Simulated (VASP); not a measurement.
Computed with PBE GGA with spin-orbit coupling, VASP's PBE PAW potentials (set 64) (plane waves; VASP).

VASP input:

**KPOINTS**
```
Automatic mesh
0
Gamma
5 5 5
0 0 0
```

**INCAR**
```
SYSTEM = CsPbCl3
PREC = Accurate
ENCUT = 300
EDIFF = 1E-6
NELM = 100
ALGO = Normal
LREAL = .FALSE.
LASPH = .TRUE.
ISMEAR = -1
SIGMA = 0.02
GGA = PE
LMAXMIX = 4
LWAVE = .FALSE.
LCHARG = .FALSE.
ISIF = 2
LSORBIT = .TRUE.
LNONCOLLINEAR = .TRUE.
MAGMOM = 0.0 0.0 0.0 0.0 0.0 0.0 0.0 0.0 0.0 0.0 0.0 0.0 0.0 0.0 0.0
GGA_COMPAT = .FALSE.
LORBIT = 11
```

File POSCAR:
```
CsPbCl3
1.0
  5.7109800000   0.0000000000   0.0000000000
  0.0000000000   5.7109800000   0.0000000000
  0.0000000000   0.0000000000   5.7109800000
Cs Pb Cl
1 1 3
Cartesian
  0.0000000000   0.0000000000   0.0000000000
  2.8554900000   2.8554900000   2.8554900000
  2.8554900000   0.0000000000   2.8554900000
  0.0000000000   2.8554900000   2.8554900000
  2.8554900000   2.8554900000   0.0000000000
```

POTCAR, in this order: Cs_sv Pb_d Cl (PBE.64 set). Program: vasp_ncl.

The run wrote:

### OSZICAR
```
       N       E                     dE             d eps       ncg     rms          rms(c)
DAV:   1     0.345092894346E+03    0.34509E+03   -0.14588E+04  1048   0.101E+03
DAV:   2     0.224259036924E+02   -0.32267E+03   -0.31710E+03  1356   0.302E+02
DAV:   3    -0.173018286309E+02   -0.39728E+02   -0.39548E+02  1272   0.125E+02
DAV:   4    -0.189285104807E+02   -0.16267E+01   -0.16233E+01  1448   0.330E+01
DAV:   5    -0.189666571003E+02   -0.38147E-01   -0.38118E-01  1312   0.441E+00    0.508E+00
DAV:   6    -0.180873880461E+02    0.87927E+00   -0.18409E+00  1576   0.118E+01    0.341E+00
DAV:   7    -0.180460037251E+02    0.41384E-01   -0.61391E-01  1640   0.608E+00    0.191E+00
DAV:   8    -0.180590197283E+02   -0.13016E-01   -0.75022E-02  1496   0.257E+00    0.716E-01
DAV:   9    -0.180602807998E+02   -0.12611E-02   -0.38771E-03  1408   0.535E-01    0.189E-01
DAV:  10    -0.180608062038E+02   -0.52540E-03   -0.67018E-03  1536   0.660E-01    0.102E-01
DAV:  11    -0.180610388264E+02   -0.23262E-03   -0.14093E-03  1448   0.331E-01    0.168E-02
DAV:  12    -0.180610609087E+02   -0.22082E-04   -0.87940E-05  1304   0.678E-02    0.924E-03
DAV:  13    -0.180610629233E+02   -0.20145E-05   -0.12511E-05  1344   0.441E-02    0.889E-03
DAV:  14    -0.180610622681E+02    0.65515E-06   -0.29687E-06  1232   0.102E-02
   1 F= -.18061062E+02 E0= -.18061062E+02  d E =-.136388E-11  mag=    -0.0000     0.0000    -0.0000
```

File OUTCAR:
```
------------------------ aborting loop because EDIFF is reached ----------------------------------------
  FORCE on cell =-STRESS in cart. coord.  units (eV):
  Direction    XX          YY          ZZ          XY          YZ          ZX
  --------------------------------------------------------------------------------------
  Total       -0.1622919     -0.1622919     -0.1622919      0.0000000      0.0000000     -0.0000000
  in kB       -1.3959681     -1.3959681     -1.3959681      0.0000000      0.0000000     -0.0000000
  external PRESSURE =      -1.3959681 kB  Pullay stress =       0.0000000 kB
  volume of cell :      186.27
      direct lattice vectors                 reciprocal lattice vectors
     5.710980000  0.000000000  0.000000000     0.175101296  0.000000000  0.000000000
     0.000000000  5.710980000  0.000000000     0.000000000  0.175101296  0.000000000
     0.000000000  0.000000000  5.710980000     0.000000000  0.000000000  0.175101296
 POSITION                                       TOTAL-FORCE (eV/Angst)
 -----------------------------------------------------------------------------------
      0.00000      0.00000      0.00000         0.000000      0.000000      0.000000
      2.85549      2.85549      2.85549         0.000000      0.000000      0.000000
      2.85549      0.00000      2.85549         0.000000      0.000000      0.000000
      0.00000      2.85549      2.85549         0.000000      0.000000      0.000000
      2.85549      2.85549      0.00000         0.000000      0.000000      0.000000
 -----------------------------------------------------------------------------------
    total drift:                                0.000000     -0.000000     -0.000000
  FREE ENERGIE OF THE ION-ELECTRON SYSTEM (eV)
  ---------------------------------------------------
  free  energy   TOTEN  =       -18.0610622681 eV

  energy  without entropy=      -18.0610622681  energy(sigma->0) =      -18.06106227

 total charge

# of ion       s       p       d       tot
------------------------------------------
    1        1.842   4.719   0.010   6.570
    2        1.512   0.430   9.848  11.790
    3        1.599   3.524   0.000   5.122
    4        1.599   3.524   0.000   5.122
    5        1.599   3.524   0.000   5.122
--------------------------------------------------
tot          8.150  15.720   9.858  33.727

 magnetization (x)

# of ion       s       p       d       tot
------------------------------------------
    1        0.000   0.000  -0.000   0.000
    2        0.000   0.000  -0.000   0.000
    3        0.000  -0.000   0.000  -0.000
    4        0.000   0.000   0.000   0.000
    5       -0.000   0.000   0.000   0.000
--------------------------------------------------
tot          0.000   0.000  -0.000   0.000

 magnetization (y)

# of ion       s       p       d       tot
------------------------------------------
    1        0.000  -0.000   0.000  -0.000
    2        0.000  -0.000  -0.000  -0.000
    3        0.000   0.000   0.000   0.000
    4        0.000  -0.000   0.000   0.000
    5       -0.000   0.000   0.000  -0.000
--------------------------------------------------
tot          0.000  -0.000  -0.000  -0.000

 magnetization (z)

# of ion       s       p       d       tot
------------------------------------------
    1        0.000   0.000   0.000   0.000
    2        0.000  -0.000  -0.000  -0.000
    3       -0.000  -0.000   0.000  -0.000
    4        0.000   0.000   0.000   0.000
    5        0.000   0.000   0.000   0.000
--------------------------------------------------
tot          0.000  -0.000  -0.000   0.000

 Ion:    1  E_soc:     -0.3216913

 Ion:    2  E_soc:     -0.6871071

 Ion:    3  E_soc:     -0.0044000

 Ion:    4  E_soc:     -0.0044000

 Ion:    5  E_soc:     -0.0044000
```
(Selected blocks of OUTCAR.)

OUTCAR:
```
 val. band max:        0.5685061060   @ k =   0.4000   0.4000   0.4000

 cond. band min:       2.7313298103   @ k =   0.4000   0.4000   0.4000


 Fermi energy:         1.0604130740

 k-point     1 :       0.0000    0.0000    0.0000
  band No.  band energies     occupation
      1     -19.9915      1.00000
      2     -19.9915      1.00000
      3     -16.7685      1.00000
      4     -16.7685      1.00000
      5     -16.7685      1.00000
      6     -16.7685      1.00000
      7     -14.3722      1.00000
      8     -14.3722      1.00000
      9     -14.3722      1.00000
     10     -14.3722      1.00000
     11     -14.1628      1.00000
     12     -14.1628      1.00000
     13     -13.5590      1.00000
     14     -13.5590      1.00000
     15     -12.7777      1.00000
     16     -12.7777      1.00000
     17     -12.7777      1.00000
     18     -12.7777      1.00000
     19      -7.8465      1.00000
     20      -7.8465      1.00000
     21      -6.2947      1.00000
     22      -6.2947      1.00000
     23      -6.2947      1.00000
     24      -6.2947      1.00000
     25      -5.3237      1.00000
     26      -5.3237      1.00000
     27      -3.2664      1.00000
     28      -3.2664      1.00000
     29      -2.9444      1.00000
     30      -2.9444      1.00000
     31      -2.9444      1.00000
     32      -2.9444      1.00000
     33      -1.1399      1.00000
     34      -1.1399      1.00000
     35      -1.1399      1.00000
     36      -1.1399      1.00000
     37      -1.1328      1.00000
     38      -1.1328      1.00000
     39      -1.0825      1.00000
     40      -1.0825      1.00000
     41      -0.9894      1.00000
     42      -0.9894      1.00000
     43      -0.9894      1.00000
     44      -0.9894      1.00000
     45       4.7124      0.00000
     46       4.7124      0.00000
     47       5.7645      0.00000
     48       5.7645      0.00000
     49       5.7645      0.00000
     50       5.7645      0.00000
     51       5.9908      0.00000
...
```

At this cut-off the stress carries a Pulay error, which pulls relaxed volumes low.

The structure is a typed CsPbCl3 crystal (Pm-3m). The cell was not relaxed at this level. The 5×5×5 Gamma-centred mesh misses the R point (0.5, 0.5, 0.5), where this cubic perovskite has its band edges, so the band maximum and minimum printed above are only those of the mesh and give too wide a gap. The run is one of a series of settings (GGA_COMPAT = .FALSE., LNONCOLLINEAR = .TRUE., LSORBIT = .TRUE., MAGMOM = 0.0 0.0 0.0 0.0 0.0 0.0 0.0 0.0 0.0 0.0 0.0 0.0 0.0 0.0 0.0, program vasp_ncl against the base run), some of them coarse on purpose.
